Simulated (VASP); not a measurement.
Consider the following.

```xyz
2
Lattice="0.0000 2.2261 2.2261 2.2261 0.0000 2.2261 2.2261 2.2261 0.0000" Properties=species:S:1:pos:R:3 pbc="T T T"
Ta     0.0000     0.0000     0.0000
C      2.2261     2.2261     2.2261
```

Level of theory: RPBE GGA, VASP's PBE PAW potentials (set 64) (plane waves; VASP). Run with 520 eV cut-off, 14×14×14 Γ-centred mesh, first-order Methfessel-Paxton smearing of 0.10 eV, potentials Ta_pv C.

Task: Give the stress tensor in GPa (positive for a compressed cell).

Result: 
```
10.23   0.00   0.00
 0.00  10.23   0.00
 0.00   0.00  10.23
```
The pressure is its mean diagonal, 10.23 GPa.

The compound is TaC in the rock salt structure. This cell is one point of a volume scan, at 0.97 of the reference volume. The electron count is odd and the run is not spin-polarised, which forces a metal.
